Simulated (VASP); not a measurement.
# Nb3Cd (Fm-3m) in VASP: notebook, part 2 of 2

VASP 6.6.1. Earlier steps stand in the parts before.

## (3) Single point, r2SCAN

This run uses another cell than the first one, of 18.53 Å³/atom, 1.010 times its volume.

File POSCAR:

```
Nb3Cd
1.0
    0.0000000000      3.3338885475      3.3338885475
    3.3338885475      0.0000000000      3.3338885475
    3.3338885475      3.3338885475      0.0000000000
Cd Nb
1 3
Direct
    0.0000000000      0.0000000000      0.0000000000
    0.5000000000      0.5000000000      0.5000000000
    0.2500000000      0.2500000000      0.2500000000
    0.7500000000      0.7500000000      0.7500000000
```

File INCAR.step1:

```
SYSTEM = Nb3Cd
  PREC = Accurate
  ENCUT = 520
  ISMEAR = -1
  SIGMA = 0.05
  LREAL = .FALSE.
  LASPH = .TRUE.
  NELM = 80
  NBANDS = 34
  GGA = PE
  ALGO = Normal
  EDIFF = 1E-4
  LWAVE = .TRUE.
  LCHARG = .FALSE.
```

File INCAR.step2:

```
SYSTEM = Nb3Cd
  PREC = Accurate
  ENCUT = 520
  EDIFF = 1E-6
  ISMEAR = -1
  SIGMA = 0.05
  LREAL = .FALSE.
  LASPH = .TRUE.
  NELM = 80
  ALGO = Normal
  ISIF = 2
  LWAVE = .FALSE.
  LCHARG = .TRUE.
  METAGGA = R2SCAN
  LMIXTAU = .TRUE.
  LELF = .TRUE.
  LVHAR = .TRUE.
  NBANDS = 34
  ISTART = 1
```

File KPOINTS:

```
Automatic mesh
0
G
  5 5 5
  0 0 0
```

Potentials or basis: VASP PAW PBE potentials, release 64 (Cd, Nb_sv).

Started as:

```bash
cat potpaw_PBE.64/Cd/POTCAR potpaw_PBE.64/Nb_sv/POTCAR > POTCAR
cp INCAR.step1 INCAR
mpirun -np 1 vasp_std > vasp.out
cp INCAR.step2 INCAR
mpirun -np 1 vasp_std > vasp.out
```

Run time: 50 s. Hardware: 1 thread of Intel Xeon 6975P-C (Granite Rapids), shared host; peak memory 0.21 GiB.

Results (log left out):

```yaml
Free_energy: -93.6391 eV
Pressure: 0.5 GPa
```

Levels at points of the mesh, in eV from the Fermi level:
| k point | band 24 | band 25 | band 26 | band 27 | band 28 | band 29 |
| --- | --- | --- | --- | --- | --- | --- |
| (0.00, 0.00, 0.00) | -0.60 | -0.60 | -0.60 | 3.12 | 3.12 | 3.12 |

Caveat: the PAW data sets were made with another functional, which shifts forces and pressure a little.

## (4) Single point, r2SCAN

This run uses another cell than the first one, of 18.71 Å³/atom, 1.020 times its volume.

File POSCAR:

```
Nb3Cd
1.0
    0.0000000000      3.3449646706      3.3449646706
    3.3449646706      0.0000000000      3.3449646706
    3.3449646706      3.3449646706      0.0000000000
Cd Nb
1 3
Direct
    0.0000000000      0.0000000000      0.0000000000
    0.5000000000      0.5000000000      0.5000000000
    0.2500000000      0.2500000000      0.2500000000
    0.7500000000      0.7500000000      0.7500000000
```

File INCAR.step1:

```
PREC     = Accurate       # precision mode
ENCUT    = 520            # plane-wave cutoff, eV
ISMEAR   = -1             # smearing method
SIGMA    = 0.05           # smearing width, eV
LREAL    = F              # projectors in reciprocal space
LASPH    = T              # aspherical terms in the spheres
NELM     = 100            # most SCF steps
NBANDS   = 34             # bands
GGA      = PE             # functional
ALGO     = Normal         # electronic algorithm
EDIFF    = 1E-4           # SCF threshold, eV
LWAVE    = T              # write WAVECAR
LCHARG   = F              # write CHGCAR
```

File INCAR.step2:

```
PREC     = Accurate       # precision mode
ENCUT    = 520            # plane-wave cutoff, eV
EDIFF    = 1E-7           # SCF threshold, eV
ISMEAR   = -1             # smearing method
SIGMA    = 0.05           # smearing width, eV
LREAL    = F              # projectors in reciprocal space
LASPH    = T              # aspherical terms in the spheres
NELM     = 100            # most SCF steps
ALGO     = Normal         # electronic algorithm
ISIF     = 2              # what is computed and relaxed
LWAVE    = F              # write WAVECAR
LCHARG   = F              # write CHGCAR
METAGGA  = R2SCAN         # meta-GGA
LMIXTAU  = T            
NBANDS   = 34             # bands
ISTART   = 1
```

File KPOINTS:

```
Automatic mesh
0
Gamma
  5 5 5
```

Potentials or basis: VASP PAW PBE potentials, release 64 (Cd, Nb_sv).

Started as:

```bash
cat potpaw_PBE.64/Cd/POTCAR potpaw_PBE.64/Nb_sv/POTCAR > POTCAR
cp INCAR.step1 INCAR
mpirun -np 1 vasp_std > vasp.out
cp INCAR.step2 INCAR
mpirun -np 1 vasp_std > vasp.out
```

OUTCAR:

```text
PREC = Accurate
   ENCUT = 520
   EDIFF = 1E-7
   ISMEAR = -1
   LREAL = F
   LASPH = T
   NELM = 100
   ISIF = 2
   METAGGA = R2SCAN
   ISTART = 1

 ion  position               nearest neighbor table
   1  0.000  0.000  0.000-   4 2.90   4 2.90   4 2.90   3 2.90   4 2.90   3 2.90   3 2.90   3 2.90
                             2 3.34   2 3.34   2 3.34   2 3.34   2 3.34   2 3.34
   2  0.500  0.500  0.500-   3 2.90   3 2.90   3 2.90   3 2.90   4 2.90   4 2.90   4 2.90   4 2.90
                             1 3.34   1 3.34   1 3.34   1 3.34   1 3.34   1 3.34
   3  0.250  0.250  0.250-   1 2.90   1 2.90   1 2.90   1 2.90   2 2.90   2 2.90   2 2.90   2 2.90

   4  0.750  0.750  0.750-   2 2.90   2 2.90   2 2.90   1 2.90   2 2.90   1 2.90   1 2.90   1 2.90

  LATTYP: Found a face centered cubic cell.
 ALAT       =     6.6899293412

  Lattice vectors:

 A1 = (   0.0000000000,   3.3449646706,   3.3449646706)
 A2 = (   3.3449646706,   0.0000000000,   3.3449646706)
 A3 = (   3.3449646706,   3.3449646706,   0.0000000000)

Analysis of symmetry for initial positions (statically):
=====================================================================
 Subroutine PRICEL returns:
 Original cell was already a primitive cell.

 Routine SETGRP: Setting up the symmetry group for a
 face centered cubic supercell.

 Subroutine GETGRP returns: Found 48 space group operations
 (whereof 48 operations were pure point group operations)
 out of a pool of 48 trial point group operations.

The static configuration has the point symmetry O_h .

Analysis of symmetry for dynamics (positions and initial velocities):
=====================================================================
 Subroutine PRICEL returns:
 Original cell was already a primitive cell.

 Routine SETGRP: Setting up the symmetry group for a
 face centered cubic supercell.

 Subroutine GETGRP returns: Found 48 space group operations
 (whereof 48 operations were pure point group operations)
 out of a pool of 48 trial point group operations.

[... 106 lines left out ...]
   IALGO  =     38    algorithm
   IMIX   =      4    mixing-type and parameters
     AMIX     =   0.40;   BMIX     =  1.00
     AMIX_MAG =   1.60;   BMIX_MAG =  1.00
  volume/ion in A,a.u.               =      18.71       126.28
  Fermi-wavevector in a.u.,A,eV,Ry     =   1.440556  2.722255 28.234816  2.075200
  Thomas-Fermi vector in A             =   2.559287
   LORBIT       =      0    0 simple, 1 ext, 2 COOP (PROOUT), +10 PAW based schemes
   METAGGA = R2SCAN    functional components
   LHFCALC =     F    Hartree Fock is set to
   AEXX    =    0.0000 exact exchange contribution
   IVDW    =     0    specifies the selected vdW correction
   LEPSILON=     F    determine dielectric tensor
   LRPA    =     F    only Hartree local field effects (RPA)
 non-spin polarized calculation
  energy-cutoff  :      520.00
  volume of cell :       74.85
 maximum number of plane-waves:      2038
   NGX = 17   NGY = 17   NGZ = 17

 number of electron      50.9999999 magnetization

 Free energy of the ion-electron system (eV)
  ---------------------------------------------------
  ext. energy  EPLUGINS =         0.00000000
  ---------------------------------------------------
  free energy    TOTEN  =       -93.63831477 eV

  energy without entropy =      -93.58898907  energy(sigma->0) =      -93.61365192

 E-fermi :   9.0116     XC(G=0): -13.2694

 val. band max:        8.9898423211   @ k =   0.4000   0.2000   0.0000
 cond. band min:       9.0141109414   @ k =  -0.4000   0.2000   0.0000
 fundamental gap:      0.0242686203
 Fermi energy:         9.0115947926

 k-point     1 :       0.0000    0.0000    0.0000
  band No.  band energies     occupation
      1     -47.6867      2.00000
      2     -47.6085      2.00000
      3     -46.8929      2.00000
      4     -23.0959      2.00000
      5     -23.0959      2.00000
      6     -23.0959      2.00000
[... 359 lines left out ...]
     33      12.8852      0.00000
     34      12.9631      0.00000

------------------------ aborting loop because EDIFF is reached ----------------------------------------

  FORCE on cell =-STRESS in cart. coord.  units (eV):
  Direction    XX          YY          ZZ          XY          YZ          ZX
  --------------------------------------------------------------------------------------
  -------------------------------------------------------------------------------------
  Total       -0.4791003     -0.4791003     -0.4791003      0.0000000      0.0000000     -0.0000000
  in kB      -10.2549239    -10.2549239    -10.2549239      0.0000000      0.0000000     -0.0000000
  external PRESSURE =     -10.2549239 kB  Pullay stress =       0.0000000 kB

 VOLUME and BASIS-vectors are now :
 -----------------------------------------------------------------------------
  energy-cutoff  :      520.00
  volume of cell :       74.85
      direct lattice vectors                 reciprocal lattice vectors
     0.000000000  3.344964671  3.344964671    -0.149478410  0.149478410  0.149478410
     3.344964671  0.000000000  3.344964671     0.149478410 -0.149478410  0.149478410
     3.344964671  3.344964671  0.000000000     0.149478410  0.149478410 -0.149478410

 POSITION                                       TOTAL-FORCE (eV/Angst)
 -----------------------------------------------------------------------------------
      0.00000      0.00000      0.00000         0.000000     -0.000000      0.000000
      3.34496      3.34496      3.34496         0.000000     -0.000000      0.000000
      1.67248      1.67248      1.67248         0.000000      0.000000      0.000000
      5.01745      5.01745      5.01745        -0.000000     -0.000000     -0.000000
 -----------------------------------------------------------------------------------
    total drift:                                0.000000      0.000000      0.000000

  FREE ENERGIE OF THE ION-ELECTRON SYSTEM (eV)
  ---------------------------------------------------
  free  energy   TOTEN  =       -93.6383147674 eV

  energy  without entropy=      -93.5889890711  energy(sigma->0) =      -93.61365192
```

Run time: 57 s. Hardware: 1 thread of Intel Xeon 6975P-C (Granite Rapids), shared host; peak memory 0.21 GiB.

What came out:

```
Free energy : -93.6383 eV
Pressure    : -1.0 GPa
```

Caveat: the PAW data sets were made with another functional, which shifts forces and pressure a little.

## (5) The runs side by side

```csv
cell,gap on the mesh (eV),pressure (GPa)
"a = 4.699 Å, angles 60.0°, 4 atoms",none,2.2
"a = 4.715 Å, angles 60.0°, 4 atoms",none,0.5
"a = 4.730 Å, angles 60.0°, 4 atoms",none,-1.0
```

Alike in all rows: task single point; level r2SCAN; potentials or basis VASP PAW PBE potentials, release 64 (Cd, Nb_sv); no spin polarisation; k mesh 5 × 5 × 5; cutoff (eV) 520; smearing fermi-dirac 0.05 eV.

Caveats: the PAW data sets were made with another functional, which shifts forces and pressure a little.

Absolute energies hang on the potentials; compare differences alone.
